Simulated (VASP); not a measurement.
# HoSbTe3 in VASP: a series of runs, part 3 of 4

VASP 6.6.1. Earlier steps stand in the parts before.

### Step 4. Relaxation of cell and atoms, PBE

This run uses another cell than the first one, of 42.10 Å³/atom.

Contents of INCAR:

```
PREC = Accurate
ENCUT = 500
EDIFF = 1E-7
ISMEAR = 0
SIGMA = 0.1
LREAL = False
LASPH = True
NELM = 200
ALGO = Normal
ISIF = 3
LWAVE = False
LCHARG = False
GGA = PE
IBRION = 2
NSW = 90
EDIFFG = -0.04
GGA_COMPAT = False
NELMIN = 4
LMAXMIX = 6
```

Contents of KPOINTS:

```
regular mesh
0
Gamma
  3 3 4
```

Contents of POSCAR:

```
HoSbTe3
1.0
    6.4699267028      0.0000000000      0.0000000000
   -3.2349633514      5.6031208852      0.0000000000
    0.0000000000      0.0000000000      5.8066573508
Ho Sb Te
1 1 3
Direct
    0.0000000000      0.0000000000      0.5000000000
    0.0000000000      0.0000000000      0.0000000000
    0.5000000000      0.0000000000      0.0000000000
    0.0000000000      0.5000000000      0.0000000000
    0.5000000000      0.5000000000      0.0000000000
```

Potentials or basis: VASP PAW PBE potentials, release 64 (Ho_3, Sb, Te), 4f in core.

Run with:

```
$ cat potpaw_PBE.64/Ho_3/POTCAR potpaw_PBE.64/Sb/POTCAR potpaw_PBE.64/Te/POTCAR > POTCAR
$ mpirun -np 1 vasp_std > vasp.out
```

OUTCAR:

```text
PREC = Accurate
   ENCUT = 500
   EDIFF = 1E-7
   ISMEAR = 0
   LREAL = False
   LASPH = True
   NELM = 200
   ISIF = 3
   GGA = PE
   IBRION = 2
   NSW = 90
   EDIFFG = -0.04
   NELMIN = 4

 ion  position               nearest neighbor table
   1  0.000  0.000  0.500-   2 2.90   2 2.90
   2  0.000  0.000  0.000-   1 2.90   1 2.90   5 3.23   4 3.23   4 3.23   5 3.23   3 3.23   3 3.23

   3  0.500  0.000  0.000-   4 3.23   5 3.23   5 3.23   4 3.23   2 3.23   2 3.23
   4  0.000  0.500  0.000-   2 3.23   3 3.23   2 3.23   3 3.23   5 3.23   5 3.23
   5  0.500  0.500  0.000-   2 3.23   3 3.23   3 3.23   2 3.23   4 3.23   4 3.23

  LATTYP: Found a hexagonal cell.
 ALAT       =     6.4699267028
 C/A-ratio  =     0.8974842556

  Lattice vectors:

 A1 = (   6.4699267028,   0.0000000000,   0.0000000000)
 A2 = (  -3.2349633514,   5.6031208852,   0.0000000000)
 A3 = (   0.0000000000,   0.0000000000,   5.8066573508)

Analysis of symmetry for initial positions (statically):
=====================================================================
 Subroutine PRICEL returns:
 Original cell was already a primitive cell.

 Routine SETGRP: Setting up the symmetry group for a
 hexagonal supercell.

 Subroutine GETGRP returns: Found 24 space group operations
 (whereof 24 operations were pure point group operations)
 out of a pool of 24 trial point group operations.

The static configuration has the point symmetry D_6h.

Analysis of symmetry for dynamics (positions and initial velocities):
=====================================================================
 Subroutine PRICEL returns:
 Original cell was already a primitive cell.

 Routine SETGRP: Setting up the symmetry group for a
 hexagonal supercell.

 Subroutine GETGRP returns: Found 24 space group operations
 (whereof 24 operations were pure point group operations)
 out of a pool of 24 trial point group operations.
[... 97 lines left out ...]
   ISIF   =      3    stress and relaxation
   ISYM   =      2    0-nonsym 1-usesym 2-fastsym
   POTIM  = 0.5000    time-step for ionic-motion
   TEBEG  =    0.0;   TEEND  =   0.0 temperature during run
   PSTRESS=    0.0 pullay stress
   NELECT =      32.0000    total number of electrons
   NUPDOWN=      -1.0000    fix difference up-down
   EMIN   =  10.00;   EMAX   =-10.00  energy-range for DOS
   EFERMI =   0.00;   METHOD = LEGACY
   ISMEAR =     0;   SIGMA  =   0.10  broadening in eV -4-tet -1-fermi 0-gaus
   EFERMI_NEDOS =   21; number of points for ismear=-14 and -15
   IALGO  =     38    algorithm
   IMIX   =      4    mixing-type and parameters
     AMIX     =   0.40;   BMIX     =  1.00
     AMIX_MAG =   1.60;   BMIX_MAG =  1.00
  volume/ion in A,a.u.               =      42.10       284.11
  Fermi-wavevector in a.u.,A,eV,Ry     =   0.873721  1.651094 10.386539  0.763389
  Thomas-Fermi vector in A             =   1.993152
   LORBIT       =      0    0 simple, 1 ext, 2 COOP (PROOUT), +10 PAW based schemes
   GGA     = PE    functional components
   LHFCALC =     F    Hartree Fock is set to
   AEXX    =    0.0000 exact exchange contribution
   IVDW    =     0    specifies the selected vdW correction
   LEPSILON=     F    determine dielectric tensor
   LRPA    =     F    only Hartree local field effects (RPA)
 conjugate gradient relaxation of ions
 non-spin polarized calculation
 Gauss-broadening in eV      SIGMA  =   0.10
  energy-cutoff  :      500.00
  volume of cell :      210.50
 maximum number of plane-waves:      5374
 NGX is ok and might be reduce to    48
   NGX = 23   NGY = 23   NGZ = 21

--------------------------------------- Ionic step        1  -------------------------------------------

 number of electron      31.9999996 magnetization

 Free energy of the ion-electron system (eV)
  ---------------------------------------------------
  ext. energy  EPLUGINS =         0.00000000
  ---------------------------------------------------
  free energy    TOTEN  =       -16.81611562 eV

  energy without entropy =      -16.80829678  energy(sigma->0) =      -16.81220620

------------------------ aborting loop because EDIFF is reached ----------------------------------------

  FORCE on cell =-STRESS in cart. coord.  units (eV):
  Direction    XX          YY          ZZ          XY          YZ          ZX
  --------------------------------------------------------------------------------------
  -------------------------------------------------------------------------------------
  Total       -0.3238629     -0.3238629     -0.9253231      0.0000000     -0.0000000      0.0000000
  in kB       -2.4649959     -2.4649959     -7.0428500      0.0000000     -0.0000000      0.0000000
  external PRESSURE =      -3.9909472 kB  Pullay stress =       0.0000000 kB
[... 65 lines left out ...]
--------------------------------------- Ionic step        3  -------------------------------------------

 number of electron      31.9999997 magnetization

 Free energy of the ion-electron system (eV)
  ---------------------------------------------------
  ext. energy  EPLUGINS =         0.00000000
  ---------------------------------------------------
  free energy    TOTEN  =       -16.82027265 eV

  energy without entropy =      -16.81195668  energy(sigma->0) =      -16.81611467

 E-fermi :   3.9590     XC(G=0):  -8.0439

 val. band max:        3.7289662681   @ k =   0.3333   0.3333   0.0000
 cond. band min:       4.0406496048   @ k =   0.0000   0.0000   0.2500
 fundamental gap:      0.3116833366
 Fermi energy:         3.9590491410

 k-point     1 :       0.0000    0.0000    0.0000
  band No.  band energies     occupation
      1     -22.5361      2.00000
      2     -22.5361      2.00000
      3     -22.1725      2.00000
      4      -9.1094      2.00000
      5      -6.2454      2.00000
      6      -6.2454      2.00000
[... 228 lines left out ...]
  FREE ENERGIE OF THE ION-ELECTRON SYSTEM (eV)
  ---------------------------------------------------
  free  energy   TOTEN  =       -16.8202726511 eV

  energy  without entropy=      -16.8119566829  energy(sigma->0) =      -16.81611467

 reached required accuracy - stopping structural energy minimisation
```

OSZICAR:

```text
N       E                     dE             d eps       ncg     rms          rms(c)
DAV:   1     0.195374051779E+03    0.19537E+03   -0.11482E+04   368   0.124E+03
DAV:   2     0.823700031098E+01   -0.18714E+03   -0.18108E+03   552   0.383E+02
DAV:   3    -0.162851771046E+02   -0.24522E+02   -0.22321E+02   624   0.816E+01
[... 32 lines left out ...]
DAV:   4    -0.168202799596E+02    0.57467E-04   -0.83949E-05   576   0.800E-02    0.383E-02
DAV:   5    -0.168202723559E+02    0.76037E-05   -0.24047E-05   552   0.307E-02    0.264E-02
DAV:   6    -0.168202723508E+02    0.50593E-08   -0.13126E-06   536   0.802E-03    0.190E-02
DAV:   7    -0.168202725846E+02   -0.23381E-06   -0.12275E-06   480   0.767E-03    0.285E-03
DAV:   8    -0.168202726511E+02   -0.66455E-07   -0.95392E-08   260   0.289E-03
   3 F= -.16820273E+02 E0= -.16816115E+02  d E =-.415703E-02
```

CONTCAR:

```text
HoSbTe3
   1.00000000000000
     6.4537849346118117    0.0000000000000000    0.0000000000000000
    -3.2268924673059058    5.5891417038873898    0.0000000000000000
     0.0000000000000000   -0.0000000000000000    5.7652659439825049
  Ho              Sb              Te
     1     1     3
Direct
     0.0000000000000000    0.0000000000000000    0.5000000000000000
     0.0000000000000000    0.0000000000000000    0.0000000000000000
     0.5000000000000000    0.0000000000000000    0.0000000000000000
     0.0000000000000000    0.5000000000000000    0.0000000000000000
     0.5000000000000000    0.5000000000000000    0.0000000000000000

  0.00000000E+00  0.00000000E+00  0.00000000E+00
  0.00000000E+00  0.00000000E+00  0.00000000E+00
  0.00000000E+00  0.00000000E+00  0.00000000E+00
  0.00000000E+00  0.00000000E+00  0.00000000E+00
  0.00000000E+00  0.00000000E+00  0.00000000E+00
```

Run time: 2.2 min. Hardware: 1 thread of Intel Xeon Platinum 8488C (Sapphire Rapids), shared host; peak memory 0.33 GiB.

What came out:

- Free energy: -16.8203 eV
- Relaxed volume: 41.59 Å³/atom
- Relaxed cell: a = 6.454 Å, b = 6.454 Å, c = 5.765 Å, α = 90.00°, β = 90.00°, γ = 120.00°
- Space group after relaxing (to 0.1 Å): P6/mmm (No. 191)
- Energy gained by relaxing: 0.8 meV/atom
- Ionic steps: 3
- Pressure after relaxing: 0.0 GPa
- Band gap on the k mesh: zero (bands 16 and 17 overlap by 0.85 eV)

The path:
```
step  energy change (eV)  largest force (eV/Å)  pressure (GPa)  volume (Å³)
   1              0.0000                0.0000           -0.40       210.50
   2             -0.0039                0.0000            0.13       207.32
   3             -0.0042                0.0000            0.02       207.96
```

Final structure:
```cif
data_structure
_symmetry_space_group_name_H-M 'P 1'
_symmetry_Int_Tables_number 1
_cell_length_a 6.4538
_cell_length_b 6.4538
_cell_length_c 5.7653
_cell_angle_alpha 90.000
_cell_angle_beta 90.000
_cell_angle_gamma 120.000
_cell_volume 207.96
loop_
_atom_site_label
_atom_site_type_symbol
_atom_site_fract_x
_atom_site_fract_y
_atom_site_fract_z
_atom_site_occupancy
Ho1 Ho 0.00000 0.00000 0.50000 1
Sb1 Sb 0.00000 0.00000 0.00000 1
Te1 Te 0.50000 0.00000 0.00000 1
Te2 Te 0.00000 0.50000 0.00000 1
Te3 Te 0.50000 0.50000 0.00000 1
```

Caveat: the k points lie up to 0.37 Å⁻¹ apart in the final cell, too coarse for converged energies and pressures of a metal; spin-orbit coupling is left out, which moves the levels of the heavy elements; the 4f electrons are frozen in the core, so they carry no moment and show no levels. Spin polarisation is off, so any magnetic state and its effect on volume and gap are missing.

### Step 5. Single point, PBE

This run uses another cell than the first one, of 42.04 Å³/atom.

Contents of INCAR:

```
PREC = Accurate ; ENCUT = 500
EDIFF = 1E-6 ; ISMEAR = 0
SIGMA = 0.1 ; LREAL = F
LASPH = T ; NELM = 200
ALGO = Normal ; ISIF = 2
LWAVE = F ; LCHARG = F
GGA = PE ; NBANDS = 24
GGA_COMPAT = F ; LMAXMIX = 6
```

Contents of KPOINTS:

```
Automatic mesh
0
Gamma
  6 6 8
```

POSCAR: that of step 4 with these lines changed.

```diff
@@ -2,5 +2,5 @@
 1.0
-    6.4699267028      0.0000000000      0.0000000000
-   -3.2349633514      5.6031208852      0.0000000000
-    0.0000000000      0.0000000000      5.8066573508
+    6.5085762333      0.0000000000      0.0000000000
+   -3.2542881167      5.6365923605      0.0000000000
+    0.0000000000      0.0000000000      5.7290654738
 Ho Sb Te
```

Run with:

```
$ cat potpaw_PBE.64/Ho_3/POTCAR potpaw_PBE.64/Sb/POTCAR potpaw_PBE.64/Te/POTCAR > POTCAR
$ mpirun -np 1 vasp_std > vasp.out
```

Wall time 2.9 min (1 thread of Intel Xeon Platinum 8488C (Sapphire Rapids), shared host); peak memory 0.41 GiB.

The run converged. Its results:

```
Free energy            : -16.6758 eV
Pressure               : 0.0 GPa
Band gap on the k mesh : zero (bands 16 and 17 overlap by 1.84 eV)
```

Stress tensor (GPa, compression positive):
```
-0.07  0.00  0.00
 0.00 -0.07  0.00
 0.00  0.00  0.14
```

Levels at points of the mesh, in eV from the Fermi level:
```tsv
k point	band 14	band 15	band 16	band 17	band 18	band 19
(0.00, 0.00, 0.00)	-0.47	-0.37	0.40	0.40	0.96	0.96
(0.50, 0.00, 0.00)	-1.38	-1.11	-0.79	-0.60	0.17	1.07
(0.00, 0.00, 0.50)	-1.27	0.68	0.68	0.99	1.08	1.58
(0.50, 0.00, 0.50)	-1.80	-1.28	-1.26	-1.14	0.57	1.03
```

Caveat: spin-orbit coupling is left out, which moves the levels of the heavy elements; the 4f electrons are frozen in the core, so they carry no moment and show no levels. Spin polarisation is off, so any magnetic state and its effect on volume and gap are missing.

(Part 3 of 4 ends here.)

The gap in the log of VASP goes by the Fermi energy; the results here count the filled bands.